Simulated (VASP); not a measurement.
Computed with r2SCAN meta-GGA, VASP's PBE PAW potentials (set 64) (plane waves; VASP 6.6.1).

VASP input:

**INCAR**
```
SYSTEM = ZnNi
PREC = Accurate
ENCUT = 400
EDIFF = 1E-6
NELM = 100
ALGO = Normal
LREAL = .FALSE.
LASPH = .TRUE.
ISMEAR = 1
SIGMA = 0.1
METAGGA = R2SCAN
LMIXTAU = .TRUE.
LMAXMIX = 4
ISPIN = 2
MAGMOM = 0.0 2.0
LORBIT = 10
LWAVE = .FALSE.
LCHARG = .FALSE.
IBRION = 2
ISIF = 3
NSW = 60
EDIFFG = -0.01
```

**POSCAR**
```
ZnNi
1.0
  0.0000000000   2.7055000000   2.7055000000
  2.7055000000   0.0000000000   2.7055000000
  2.7055000000   2.7055000000   0.0000000000
Zn Ni
1 1
Cartesian
  1.3527500000   1.3527500000   1.3527500000
  0.0000000000   0.0000000000   0.0000000000
```

File KPOINTS:
```
Automatic mesh
0
G
11 11 11
0 0 0
```

POTCAR, in this order: Zn Ni (PBE.64 set). Program: vasp_std.

The run wrote:

### OUTCAR
```
 ion  position               nearest neighbor table
   1  0.250  0.250  0.250-   2 2.34   2 2.34   2 2.34   2 2.34
   2  0.000  0.000  0.000-   1 2.34   1 2.34   1 2.34   1 2.34
  LATTYP: Found a face centered cubic cell.
 ALAT       =     5.4110000000
 Subroutine PRICEL returns:
 Original cell was already a primitive cell.
 Subroutine GETGRP returns: Found 24 space group operations
The static configuration has the point symmetry T_d .
The dynamic configuration has the point symmetry T_d .
The overall configuration has the point symmetry T_d .
 Subroutine INISYM returns: Found 24 space group operations
 Subroutine IBZKPT returns following result:
 Found     56 irreducible k-points:

 Following reciprocal coordinates:
            Coordinates               Weight
  0.000000  0.000000  0.000000      1.000000
  0.090909  0.000000  0.000000      8.000000
  0.181818  0.000000  0.000000      8.000000
  0.272727  0.000000  0.000000      8.000000
  0.363636  0.000000  0.000000      8.000000
  0.454545  0.000000  0.000000      8.000000
  0.090909  0.090909  0.000000      6.000000
  0.181818  0.090909  0.000000     24.000000
  0.272727  0.090909  0.000000     24.000000
  0.363636  0.090909  0.000000     24.000000
  0.454545  0.090909  0.000000     24.000000
 -0.454545  0.090909  0.000000     24.000000
 -0.363636  0.090909  0.000000     24.000000
 -0.272727  0.090909  0.000000     24.000000
 -0.181818  0.090909  0.000000     24.000000
 -0.090909  0.090909  0.000000     12.000000
  0.181818  0.181818  0.000000      6.000000
  0.272727  0.181818  0.000000     24.000000
  0.363636  0.181818  0.000000     24.000000
  0.454545  0.181818  0.000000     24.000000
 -0.454545  0.181818  0.000000     24.000000
 -0.363636  0.181818  0.000000     24.000000
 -0.272727  0.181818  0.000000     24.000000
...
```

### OSZICAR
```
       N       E                     dE             d eps       ncg     rms          rms(c)
DAV:   1     0.770735503175E+02    0.77074E+02   -0.94128E+03  3608   0.156E+03
DAV:   2    -0.188416480567E+02   -0.95915E+02   -0.93233E+02  3656   0.271E+02
DAV:   3    -0.224229286686E+02   -0.35813E+01   -0.35624E+01  4208   0.653E+01
DAV:   4    -0.224544642618E+02   -0.31536E-01   -0.31528E-01  4480   0.564E+00
DAV:   5    -0.224551209108E+02   -0.65665E-03   -0.65664E-03  4440   0.696E-01    0.102E+01
DAV:   6    -0.235456976178E+02   -0.10906E+01   -0.32538E+01  3632   0.973E+01    0.218E+01
DAV:   7    -0.191966689901E+02    0.43490E+01   -0.74590E+00  3616   0.110E+02    0.698E+00
DAV:   8    -0.188962130422E+02    0.30046E+00   -0.20744E+00  3736   0.198E+01    0.234E+00
DAV:   9    -0.189273862909E+02   -0.31173E-01   -0.40763E-01  3832   0.750E+00    0.161E+00
DAV:  10    -0.189598410148E+02   -0.32455E-01   -0.79953E-02  3800   0.337E+00    0.773E-01
DAV:  11    -0.189636240883E+02   -0.37831E-02   -0.22974E-02  4304   0.219E+00    0.230E-01
DAV:  12    -0.189641732468E+02   -0.54916E-03   -0.27741E-03  4216   0.658E-01    0.100E-01
DAV:  13    -0.189644958593E+02   -0.32261E-03   -0.46250E-04  3832   0.227E-01    0.324E-02
DAV:  14    -0.189645137323E+02   -0.17873E-04   -0.79711E-05  4120   0.116E-01    0.208E-02
DAV:  15    -0.189645164751E+02   -0.27429E-05   -0.13208E-05  3824   0.418E-02    0.651E-03
DAV:  16    -0.189645141991E+02    0.22760E-05   -0.19826E-06  3368   0.188E-02    0.410E-03
DAV:  17    -0.189645137198E+02    0.47930E-06   -0.64443E-07  2072   0.113E-02
   1 F= -.18964514E+02 E0= -.18965037E+02  d E =-.189645E+02  mag=    -0.0002
       N       E                     dE             d eps       ncg     rms          rms(c)
DAV:   1    -0.231840149569E+02   -0.42195E+01   -0.38806E+01  3664   0.955E+01    0.191E+01
DAV:   2    -0.267500248962E+02   -0.35660E+01   -0.75386E+01  3648   0.150E+02    0.240E+01
DAV:   3    -0.190414133702E+02    0.77086E+01   -0.14996E+01  3824   0.199E+02    0.404E+00
DAV:   4    -0.190734094487E+02   -0.31996E-01   -0.32247E+00  3680   0.234E+01    0.315E+00
DAV:   5    -0.190338163644E+02    0.39593E-01   -0.38241E-01  4128   0.978E+00    0.172E+00
DAV:   6    -0.190278761576E+02    0.59402E-02   -0.30799E-02  4264   0.345E+00    0.111E+00
DAV:   7    -0.190162199189E+02    0.11656E-01   -0.36633E-02  4128   0.291E+00    0.237E-01
DAV:   8    -0.190166928576E+02   -0.47294E-03   -0.28282E-03  3920   0.526E-01    0.149E-01
DAV:   9    -0.190166461445E+02    0.46713E-04   -0.27848E-04  4152   0.226E-01    0.866E-02
DAV:  10    -0.190166142319E+02    0.31913E-04   -0.21276E-04  4720   0.242E-01    0.291E-02
DAV:  11    -0.190166277926E+02   -0.13561E-04   -0.70589E-05  4880   0.141E-01    0.117E-02
DAV:  12    -0.190166261707E+02    0.16219E-05   -0.99953E-06  4096   0.447E-02    0.505E-03
DAV:  13    -0.190166271974E+02   -0.10267E-05   -0.14037E-06  2744   0.154E-02    0.142E-03
DAV:  14    -0.190166283599E+02   -0.11625E-05   -0.27494E-07  1904   0.698E-03    0.595E-04
DAV:  15    -0.190166281399E+02    0.21999E-06   -0.90016E-08  1840   0.507E-03
   2 F= -.19016628E+02 E0= -.19017196E+02  d E =-.521144E-01  mag=    -0.0000
       N       E                     dE             d eps       ncg     rms          rms(c)
DAV:   1    -0.190380331876E+02   -0.21405E-01   -0.19525E-01  3648   0.774E+00    0.129E+00
DAV:   2    -0.190616363828E+02   -0.23603E-01   -0.38307E-01  3632   0.922E+00    0.193E+00
DAV:   3    -0.190178351788E+02    0.43801E-01   -0.18730E-01  3632   0.736E+00    0.345E-01
DAV:   4    -0.190171931733E+02    0.64201E-03   -0.43017E-03  3712   0.963E-01    0.153E-01
DAV:   5    -0.190169496957E+02    0.24348E-03   -0.85298E-04  5528   0.344E-01    0.492E-02
DAV:   6    -0.190169619282E+02   -0.12233E-04   -0.13890E-04  4232   0.170E-01    0.127E-02
DAV:   7    -0.190169632507E+02   -0.13224E-05   -0.15331E-05  3712   0.451E-02    0.622E-03
DAV:   8    -0.190169735280E+02   -0.10277E-04   -0.11909E-05  3712   0.313E-02    0.283E-03
DAV:   9    -0.190169749558E+02   -0.14279E-05   -0.90144E-07  2792   0.115E-02    0.188E-03
DAV:  10    -0.190169743613E+02    0.59452E-06   -0.17995E-07  1856   0.601E-03
   3 F= -.19016974E+02 E0= -.19017544E+02  d E =-.524606E-01  mag=    -0.0000
```

OUTCAR:
```
------------------------ aborting loop because EDIFF is reached ----------------------------------------
  FORCE on cell =-STRESS in cart. coord.  units (eV):
  Direction    XX          YY          ZZ          XY          YZ          ZX
  --------------------------------------------------------------------------------------
  Total        0.0130950      0.0130950      0.0130950      0.0000000      0.0000000     -0.0000000
  in kB        0.5754569      0.5754569      0.5754569      0.0000000      0.0000000     -0.0000000
  external PRESSURE =       0.5754569 kB  Pullay stress =       0.0000000 kB
  volume of cell :       36.46
      direct lattice vectors                 reciprocal lattice vectors
     0.000000000  2.631827250  2.631827250    -0.189982074  0.189982074  0.189982074
     2.631827250 -0.000000000  2.631827250     0.189982074 -0.189982074  0.189982074
     2.631827250  2.631827250  0.000000000     0.189982074  0.189982074 -0.189982074
 POSITION                                       TOTAL-FORCE (eV/Angst)
 -----------------------------------------------------------------------------------
      1.31591      1.31591      1.31591        -0.000000     -0.000000     -0.000000
      0.00000      0.00000      0.00000         0.000000      0.000000      0.000000
 -----------------------------------------------------------------------------------
    total drift:                               -0.000005     -0.000005     -0.000005
  FREE ENERGIE OF THE ION-ELECTRON SYSTEM (eV)
  ---------------------------------------------------
  free  energy   TOTEN  =       -19.0169743613 eV

  energy  without entropy=      -19.0186839066  energy(sigma->0) =      -19.01754421

 total charge

# of ion       s       p       d       tot
------------------------------------------
    1        0.727   0.429   9.747  10.903
    2        0.488   0.258   8.523   9.268
--------------------------------------------------
tot          1.215   0.686  18.270  20.171

 magnetization (x)

# of ion       s       p       d       tot
------------------------------------------
    1        0.000  -0.000   0.000   0.000
    2       -0.000  -0.000  -0.000  -0.000
--------------------------------------------------
tot         -0.000  -0.000   0.000  -0.000

 reached required accuracy - stopping structural energy minimisation
```
(Selected blocks of OUTCAR.)

### CONTCAR
```
ZnNi
   1.00000000000000
     0.0000000000000000    2.6318272499976842    2.6318272499976842
     2.6318272499976842   -0.0000000000000000    2.6318272499976842
     2.6318272499976842    2.6318272499976842    0.0000000000000000
  Zn              Ni
     1     1
Direct
     0.2500000000000000    0.2500000000000000    0.2500000000000000
     0.0000000000000000    0.0000000000000000    0.0000000000000000
```

Energy and stress use the plane-wave basis of the starting cell.

The starting cell is zinc-blende ZnNi (F-43m), as listed in the Crystallography Open Database. That entry is doubtful: the known equiatomic Ni–Zn phases are of the tetragonal CuAu type and the CsCl type, with far more than four neighbours per atom. Take this cell as hypothetical, and its volume and zero moment as no guide to the real alloy. This run relaxes it. Symmetry was kept, so distortions that lower it aren't found.
